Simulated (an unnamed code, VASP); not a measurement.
# Cross-check of Si3H4C3 between VASP and the unnamed code, part 2 of 2

Wanted: the spread between two codes on one cell, functional and k mesh. The cell is taken from a series of runs on this material, whose earlier steps may have relaxed, scaled, displaced or heated it; both programs get it as it stands.

VASP 6.6.1 and the unnamed code.

So far: The structure; VASP: single point, LDA, pair 1; the unnamed code: single point, LDA, pair 1; Comparison.

### Step 5. VASP: single point, LDA, pair 2

Level of this step: LDA; plane waves and PAW (Si, C, H) (VASP).

With cell and atoms fixed, the geometry can't cause a difference; cores, projectors, grids and the points listed under the comparison can.

INCAR reads:

```
SYSTEM = Si3H4C3
PREC = Accurate
ENCUT = 520
EDIFF = 1E-06
NELM = 120
ISMEAR = 0
SIGMA = 0.01
LREAL = .FALSE.
ALGO = Normal
GGA = PW92
NBANDS = 24
LORBIT = 11
LWAVE = .FALSE.
LCHARG = .FALSE.
ISIF = 2
LDIPOL = .TRUE.
IDIPOL = 3
DIPOL = 0.5 0.5 0.5
LVHAR = .TRUE.
LASPH = .TRUE.
GGA_COMPAT = .FALSE.
EFERMI = MIDGAP
NELMDL = -8
KPAR = 4
```

POSCAR reads:

```
Si3H4C3
1.0
    3.0829855660      0.0000000000      0.0000000000
    0.0000000000      4.3600000000      0.0000000000
    0.0000000000      0.0000000000     34.2000000000
Si C H
3 3 4
Direct
    0.0000000000      0.0043723488      0.4558500579
    0.5000000000      0.5037121265      0.5000000000
    0.0000000000      0.0043723488      0.5441499421
    0.0000000000      0.7500028211      0.5000000000
    0.5000000000      0.2445739916      0.4563536953
    0.5000000000      0.2445739916      0.5436463047
    0.0000000000      0.8080136711      0.4195746327
    0.5000000000      0.3882145997      0.4296265079
    0.0000000000      0.8080136711      0.5804253673
    0.5000000000      0.3882145997      0.5703734921
```

KPOINTS reads:

```
Automatic mesh
0
Gamma
10 8 1
0 0 0
```

Potentials, in the order of the species: Si, C and H (LDA family, release 64).

Launch:

```bash
mpirun -np 4 vasp_std
```

Numbers of over 12 decimals in the logs are rounded to 6 here.

The program printed:

```text
[banner, memory and clock lines left out]
running    4 mpi-ranks, on    1 nodes
[...]
[... a notice as in an earlier step ...]

 LDA part: xc-table for (Slater(with rela. corr.)+PW92), standard interpolation
 POSCAR, INCAR and KPOINTS ok, starting setup
[...]
entering main loop
       N       E                     dE             d eps       ncg     rms          rms(c)
DAV:   1     0.198901289247E+03    0.19890E+03   -0.89893E+03  1448   0.815E+02
DAV:   2    -0.363572910112E+02   -0.23526E+03   -0.22011E+03  2272   0.181E+02
DAV:   3    -0.699224725850E+02   -0.33565E+02   -0.33245E+02  1904   0.755E+01
DAV:   4    -0.717366101519E+02   -0.18141E+01   -0.18083E+01  1984   0.219E+01
[...]
DAV:  24    -0.636337264591E+02   -0.13398E-04   -0.27424E-07  1672   0.168E-03    0.282E-04
DAV:  25    -0.636337340390E+02   -0.75800E-05   -0.20286E-07  1640   0.119E-03    0.158E-04
DAV:  26    -0.636337350354E+02   -0.99636E-06   -0.10022E-08  1616   0.366E-04
   1 F= -.63633735E+02 E0= -.63633735E+02  d E =0.000000E+00
```

OUTCAR, selected parts (step 5):

```text
  Total       -0.3283838      0.1478019      0.0187541      0.0000000      0.0000000      0.0000000
  in kB       -1.1444802      0.5151177      0.0653617      0.0000000      0.0000000      0.0000000
  external PRESSURE =      -0.1880003 kB  Pullay stress =       0.0000000 kB

 POSITION                                       TOTAL-FORCE (eV/Angst)
 -----------------------------------------------------------------------------------
      0.00000      0.01906     15.59007         0.000000     -0.005717     -0.007812
      1.54149      2.19618     17.10000         0.000000     -0.009135      0.000000
      0.00000      0.01906     18.60993         0.000000     -0.005717      0.007812
      0.00000      3.27001     17.10000         0.000000     -0.014944      0.000000
      1.54149      1.06634     15.60730         0.000000     -0.004366      0.015896
      1.54149      1.06634     18.59270         0.000000     -0.004366     -0.015896
      0.00000      3.52294     14.34945        -0.000000      0.004852      0.006410
      1.54149      1.69262     14.69323         0.000000      0.017271     -0.033059
      0.00000      3.52294     19.85055        -0.000000      0.004852     -0.006410
      1.54149      1.69262     19.50677         0.000000      0.017271      0.033059
 -----------------------------------------------------------------------------------
    total drift:                                0.000000      0.000146      0.000001

  FREE ENERGIE OF THE ION-ELECTRON SYSTEM (eV)
  ---------------------------------------------------
  free  energy   TOTEN  =       -63.6337350354 eV

  energy  without entropy=      -63.6337350354  energy(sigma->0) =      -63.63373504

[... 1 part as in an earlier step ...]

[... 2 further parts left out ...]
[key lines of the parts left out:]
E-fermi :  -2.2212
```

### Step 6. The unnamed code: single point, LDA, pair 2

The same cell, functional (in two slightly different forms) and mesh now go to the unnamed code, which takes its cutoff from its data sets.

The cell is taken from a series of runs on this material, whose earlier steps may have relaxed, scaled, displaced or heated it; both programs get it as it stands.

input.yaml reads:

```yaml
crystal:
  lattice:
    - [3.082985566, 0.0, 0.0]
    - [0.0, 4.36, 0.0]
    - [0.0, 0.0, 34.2]
  atoms:
    - { symbol: Si, position: [1.0, 0.0043723488, 0.4558500579] }
    - { symbol: C, position: [1.0, 0.7500028211, 0.5] }
    - { symbol: Si, position: [0.5, 0.5037121265, 0.5] }
    - { symbol: C, position: [0.5, 0.2445739916, 0.4563536953] }
    - { symbol: Si, position: [0.0, 0.0043723488, 0.5441499421] }
    - { symbol: C, position: [0.5, 0.2445739916, 0.5436463047] }
    - { symbol: H, position: [1.0, 0.8080136711, 0.4195746327] }
    - { symbol: H, position: [0.5, 0.3882145997, 0.4296265079] }
    - { symbol: H, position: [1.0, 0.8080136711, 0.5804253673] }
    - { symbol: H, position: [0.5, 0.3882145997, 0.5703734921] }
  periodic: [true, true, false]
kpoints:
  mp_grid: { grid: [10, 8, 1] }
hamiltonian:
  xc: lda
  pseudopotentials: { kind: paw, paw: { folder: soft_1 }, xc_functional: pbe }
scf:
  occupations: { method: fixed }
  n_extra_bands: 7
output:
  eigenvalues: true
  band_densities: [{ e_range: [-0.08, 0] }, { e_range: [2.58, 2.71] }]
  volumetric_format: npy
```

Launch:

```bash
dft run input.yaml --threads 3 --pin off --max-ram 92160MiB --backend cuda --events-out ev --progress --plain --runs-dir out --devices 1 --max-vram 13GiB
```

The program printed:

```text
[...]
GPUs: using 1 of 1 available (devices: 1).
[...]
GPU FFT provider: cuFFT
GPU libraries: cuBLAS 13.8.2, cuFFT 12.4.0, cuSOLVER 12.3.4
Crystal: 10 atoms, lattice volume = 459.710 Å³
Basis set: ecut = 420 eV, 8967 PW (Γ)
Bands: 21, of which v1, the nominal top of the filled ones, is band 14 counted from 1 (13 counted from 0)
Symmetry: 4 space group operations
[...]
k-point 29: bands = [... 10 lower, -7.8859, -7.5191, -7.2605, -7.0509, -0.5174, 0.0966, 0.3629, 0.3907, ... 3 higher]
  ° read free of the cell's end (the report's vacuum.weakly_bound_levels)
[...]
--- Band densities, each state counted as filled ---
  window                                       electrons  max residual (eV)  cut levels
  e_range: [-0.08, 0]                           0.025000             6.5e-5           0
  e_range: [2.58, 2.71]                         0.025000             3.5e-4           0
[key lines of the parts left out:]
SCF converged after 10 iterations
Free energy (F): -2618.815037 eV
Fermi energy:    -5.471516 eV
```

The job ended after 15 s (1 × NVIDIA H100 80GB HBM3 (shared by up to 6 runs) with 3 threads of AMD EPYC 7R13 (Zen 3), shared host; peak memory 0.92 GiB).

### Step 7. Comparison

What differs besides the data sets and the points named for the pairs above, as far as they apply: fixed occupations in the unnamed code, narrow Gaussian smearing in VASP. Total energies have different zeros and are not compared.

The two programs side by side:

```csv
quantity,unnamed code,VASP,difference
gap on the k mesh (eV),2.629,2.623,+0.006
```

A gap on the mesh is an upper bound, since the band edges may lie between its points. Where the cell holds vacuum, a pressure given here is an average over it and none of the material.

### Step 8. The unnamed code: single point, LDA, pair 3

A single point takes one fixed geometry, so differences don't come from the geometry; what else differs is listed under the comparison. This pair takes another composition, Si5H4C5, with 14 atoms.

The cell is taken from a series of runs on this material, whose earlier steps may have relaxed, scaled, displaced or heated it; both programs get it as it stands.

input.yaml reads:

```yaml
crystal:
  lattice:
    - [3.082985566, 0.0, 0.0]
    - [0.0, 4.36, 0.0]
    - [0.0, 0.0, 40.3]
  atoms:
    - { symbol: Si, position: [1.0, 0.0036995783, 0.4246430221] }
    - { symbol: C, position: [1.0, 0.7498185438, 0.4621094715] }
    - { symbol: Si, position: [0.5, 0.5021716496, 0.4621514782] }
    - { symbol: C, position: [0.5, 0.2439109964, 0.4250771362] }
    - { symbol: Si, position: [0.0, 0.0017700295, 0.5] }
    - { symbol: C, position: [1.0, 0.7498185438, 0.5378905285] }
    - { symbol: Si, position: [0.5, 0.5021716496, 0.5378485218] }
    - { symbol: C, position: [0.5, 0.2505035906, 0.5] }
    - { symbol: Si, position: [1.0, 0.0036995783, 0.5753569779] }
    - { symbol: C, position: [0.5, 0.2439109964, 0.5749228638] }
    - { symbol: H, position: [1.0, 0.8081939934, 0.3937910554] }
    - { symbol: H, position: [0.5, 0.3881005136, 0.4024334518] }
    - { symbol: H, position: [1.0, 0.8081939934, 0.6062089446] }
    - { symbol: H, position: [0.5, 0.3881005136, 0.5975665482] }
  periodic: [true, true, false]
kpoints:
  mp_grid: { grid: [6, 4, 1] }
  band_path:
    path: [[0, 0, 0], [0.5, 0, 0], [0.5, 0.5, 0], [0, 0.5, 0], [0, 0, 0]]
    npoints: 10
hamiltonian:
  xc: lda
  pseudopotentials: { kind: paw, paw: { folder: soft_1 }, xc_functional: pbe }
scf:
  occupations: { method: fermi_dirac, width: 0.02 }
  n_extra_bands: 8
output:
  eigenvalues: true
  write_density: true
  write_potential: true
  elf: true
  volumetric_format: npy
```

The program printed:

```text
[...]
GPUs: using 1 of 1 available (devices: 1).
[...]
GPU FFT provider: cuFFT
GPU libraries: cuBLAS 13.8.2, cuFFT 12.4.0, cuSOLVER 12.3.4
Crystal: 14 atoms, lattice volume = 541.705 Å³
Basis set: ecut = 420 eV, 10551 PW (Γ)
Bands: 30, of which v1, the nominal top of the filled ones, is band 22 counted from 1 (21 counted from 0)
Symmetry: 4 space group operations
[...]
k-point 1: bands = [... 18 lower, -6.0553, -5.9615, -5.9567, -5.9347, -2.5458, -1.1787 (-1.1787°), -0.8457 (-0.8457°), -0.4645 (-0.4645°), ... 4 higher]
  k-point 2: bands = [... 18 lower, -6.5740, -6.5656, -6.3543, -6.3312, -1.0627, -0.6925, -0.4578, -0.1477, ... 4 higher]
  k-point 11: bands = [... 18 lower, -7.1649, -6.8662, -6.7613, -6.7611, -0.4015, -0.2483, -0.1159, 0.2289, ... 4 higher]
  ° read free of the cell's end (the report's vacuum.weakly_bound_levels)
[...]
[key lines of the parts left out:]
SCF converged after 10 iterations
Free energy (F): -4323.207039 eV
Fermi energy:    -4.330781 eV
```

The job ended after 12 s (1 × NVIDIA H100 80GB HBM3 (shared by up to 6 runs) with 3 threads of AMD EPYC 7R13 (Zen 3), shared host; peak memory 1.1 GiB).

### Step 9. VASP: single point, LDA, pair 3

The same cell, functional (in two slightly different forms), mesh and smearing now go to VASP, with its own data sets.

INCAR: that of step 5 with these lines changed.

```diff
@@ -1,2 +1,2 @@
-SYSTEM = Si3H4C3
+SYSTEM = Si5H4C5
 PREC = Accurate
@@ -5,4 +5,4 @@
 NELM = 120
-ISMEAR = 0
-SIGMA = 0.01
+ISMEAR = -1
+SIGMA = 0.02
 LREAL = .FALSE.
@@ -10,3 +10,3 @@
 GGA = PW92
-NBANDS = 24
+NBANDS = 36
 LORBIT = 11
```

POSCAR reads:

```
Si5H4C5
1.0
    3.0829855660      0.0000000000      0.0000000000
    0.0000000000      4.3600000000      0.0000000000
    0.0000000000      0.0000000000     40.3000000000
Si C H
5 5 4
Direct
    0.0000000000      0.0036995783      0.4246430221
    0.5000000000      0.5021716496      0.4621514782
    0.0000000000      0.0017700295      0.5000000000
    0.5000000000      0.5021716496      0.5378485218
    0.0000000000      0.0036995783      0.5753569779
    0.0000000000      0.7498185438      0.4621094715
    0.5000000000      0.2439109964      0.4250771362
    0.0000000000      0.7498185438      0.5378905285
    0.5000000000      0.2505035906      0.5000000000
    0.5000000000      0.2439109964      0.5749228638
    0.0000000000      0.8081939934      0.3937910554
    0.5000000000      0.3881005136      0.4024334518
    0.0000000000      0.8081939934      0.6062089446
    0.5000000000      0.3881005136      0.5975665482
```

KPOINTS reads:

```
Automatic mesh
0
Gamma
6 4 1
0 0 0
```

Launch:

```bash
mpirun -np 4 vasp_std
```

The program printed:

```text
[banner, memory and clock lines left out]
running    4 mpi-ranks, on    1 nodes
[...]
[... a notice as in an earlier step ...]

 LDA part: xc-table for (Slater(with rela. corr.)+PW92), standard interpolation
 POSCAR, INCAR and KPOINTS ok, starting setup
[...]
entering main loop
       N       E                     dE             d eps       ncg     rms          rms(c)
DAV:   1     0.312876594128E+03    0.31288E+03   -0.15250E+04   872   0.899E+02
DAV:   2    -0.554691791821E+02   -0.36835E+03   -0.34923E+03  1320   0.204E+02
DAV:   3    -0.106503933178E+03   -0.51035E+02   -0.50537E+02  1136   0.780E+01
DAV:   4    -0.109132825524E+03   -0.26289E+01   -0.26193E+01  1188   0.210E+01
[...]
DAV:  26    -0.969216629400E+02   -0.77625E-05   -0.13398E-07   872   0.885E-04    0.174E-04
DAV:  27    -0.969216658082E+02   -0.28682E-05   -0.32089E-08   848   0.488E-04    0.161E-04
DAV:  28    -0.969216665927E+02   -0.78449E-06   -0.43020E-09   840   0.267E-04
   1 F= -.96921667E+02 E0= -.96921667E+02  d E =0.000000E+00
```

From OUTCAR (step 9):

```text
  Total       -1.4129372     -0.7275509      0.0277381      0.0000000      0.0000000      0.0000000
  in kB       -4.1789812     -2.1518447      0.0820396      0.0000000      0.0000000      0.0000000
  external PRESSURE =      -2.0829288 kB  Pullay stress =       0.0000000 kB

 POSITION                                       TOTAL-FORCE (eV/Angst)
 -----------------------------------------------------------------------------------
      0.00000      0.01613     17.11311        -0.000000     -0.009296     -0.003107
      1.54149      2.18947     18.62470        -0.000000     -0.009317      0.005492
      0.00000      0.00772     20.15000        -0.000000      0.005699      0.000000
      1.54149      2.18947     21.67530        -0.000000     -0.009317     -0.005492
      0.00000      0.01613     23.18689        -0.000000     -0.009296      0.003107
      0.00000      3.26921     18.62301        -0.000000     -0.004272     -0.007981
      1.54149      1.06345     17.13061         0.000000     -0.007299      0.018064
      0.00000      3.26921     21.67699        -0.000000     -0.004272      0.007981
      1.54149      1.09220     20.15000        -0.000000      0.002826      0.000000
      1.54149      1.06345     23.16939         0.000000     -0.007299     -0.018064
      0.00000      3.52373     15.86978        -0.000000      0.005746      0.004738
      1.54149      1.69212     16.21807        -0.000000      0.020176     -0.031754
      0.00000      3.52373     24.43022        -0.000000      0.005746     -0.004738
      1.54149      1.69212     24.08193        -0.000000      0.020176      0.031754
 -----------------------------------------------------------------------------------
    total drift:                                0.000000      0.000210      0.000001

  FREE ENERGIE OF THE ION-ELECTRON SYSTEM (eV)
  ---------------------------------------------------
  free  energy   TOTEN  =       -96.9216665927 eV

  energy  without entropy=      -96.9216665927  energy(sigma->0) =      -96.92166659

[... 3 further parts left out ...]
[key lines of the parts left out:]
E-fermi :  -1.6728
```

### Step 10. Differences

Compared:

```csv
quantity,unnamed code,VASP,difference
gap on the k mesh (eV),2.016,2.009,+0.007
```

A gap on the mesh is an upper bound, since the band edges may lie between its points. Where the cell holds vacuum, a pressure given here is an average over it and none of the material.

### Step 11. Summary of results

```
difference in gap on the k mesh (single point, LDA, pair 1) : 0.0064 eV
difference in gap on the k mesh (single point, LDA, pair 2) : 0.0065 eV
difference in gap on the k mesh (single point, LDA, pair 3) : 0.0069 eV
```

The difference in gap on the k mesh is 0.0069 eV (single point, LDA, pair 3), within the 0.08 eV picked in this series as the mark of a large difference. Pairs 1 and 2 hold one cell, so they aren't independent. 3 further pairs of this series are not shown here. Such differences can come from data sets, numerical settings and the points named under the comparisons, not from the functional's error against experiment.

[Lines on the potential files, build, host, timing and source positions are cut from VASP's logs without a mark.]

[Logs are printed without paths, hosts, clocks, repeated set-up lines and the standing remarks that a program may print on its own settings, such as how far it seeks lower states.]

[Hosts, paths, dates, database ids (printed as entryN), source tags and the programs' standing remarks are cut or masked in the printed files.]

[VASP runs that did not converge can be left out without a line of their own.]
